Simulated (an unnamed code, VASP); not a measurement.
# Cross-check of B16H24N17O10F between VASP and the unnamed code, part 2 of 2

Wanted: the spread between two codes on one cell, functional and k mesh. The cell is taken from a series of runs on this material, whose earlier steps may have relaxed, scaled, displaced or heated it; both programs get it as it stands.

VASP 6.6.1 and the unnamed code.

So far: The structure; VASP: single point, PBE with D3(BJ); the unnamed code: single point, PBE with D3(BJ).

### Step 4. Differences

Known differences besides the potentials themselves: the cutoff is 420 eV in the unnamed code and 520 eV in VASP (PREC = Accurate, projectors in real space). Total energies have different zeros and are not compared.

Compared:

| quantity | unnamed code | VASP | difference |
| --- | --- | --- | --- |
| gap on the k mesh (eV) | 3.760 | 3.753 | +0.006 |

Forces on 10 of the 136 atoms, those with the largest forces and the largest differences (eV/Å; atoms numbered as in POSCAR):

| atom | unnamed code x, y, z | VASP x, y, z |
| --- | --- | --- |
| H77 | 0.959, 0.353, -1.056 | 0.917, 0.317, -0.995 |
| H80 | -1.275, -0.778, -0.287 | -1.197, -0.740, -0.275 |
| H87 | 1.025, 0.168, -1.037 | 0.957, 0.169, -0.996 |
| H95 | 0.200, 0.574, -1.440 | 0.216, 0.538, -1.367 |
| H96 | -0.190, 0.121, 0.325 | -0.253, 0.176, 0.263 |
| H97 | -0.399, -0.395, 0.325 | -0.340, -0.318, 0.292 |
| H100 | -0.189, -0.485, 1.373 | -0.176, -0.474, 1.290 |
| H105 | 1.309, 0.152, -1.009 | 1.241, 0.162, -0.965 |
| H107 | 1.203, -0.633, 0.188 | 1.139, -0.581, 0.193 |
| H108 | -0.823, -0.138, -0.063 | -0.726, -0.151, -0.058 |

The forces differ by 28 meV/Å r.m.s., which is 7.5 % of the r.m.s. force of 0.370 eV/Å (both taken over all components). A gap on the mesh is an upper bound, since the band edges may lie between its points. Where the cell holds vacuum, a pressure given here is an average over it and none of the material.

### Step 5. Outcome

```json
{
 "r.m.s. force difference (single point, PBE with D3(BJ))": "7.5 % of the r.m.s. force"
}
```

In words: The r.m.s. force difference is 7.5 % of the r.m.s. force (single point, PBE with D3(BJ)), beyond the 3 % picked in this series as the mark of a large difference. What causes the difference of the single point, PBE with D3(BJ) pair stays open here. Such differences can come from data sets, numerical settings and the points named under the comparisons, not from the functional's error against experiment.

Measured cost of the runs behind these results (SCF, PBE+D3(BJ), B16H24N17O10F, 136 atoms, k-mesh 1×1×1), on shared hosts:

| program | cutoff | hardware | wall time |
| --- | --- | --- | --- |
| VASP | 520 eV | 1 × NVIDIA H100 80GB HBM3 (shared with other runs) with 1 MPI rank × 3 threads of AMD EPYC 7R13 (Zen 3) | not given |
| unnamed code | 420 eV | 4 threads of Intel Xeon Platinum 8488C (Sapphire Rapids) | 9.2 s |

[Lines on the potential files, build, host, timing and source positions are cut from VASP's logs without a mark.]

[Logs are printed without paths, hosts, clocks, repeated set-up lines and the standing remarks that a program may print on its own settings, such as how far it seeks lower states.]

[Hosts, paths, dates, database ids (printed as entryN), source tags and the programs' standing remarks are cut or masked in the printed files.]

[VASP runs that did not converge can be left out without a line of their own.]
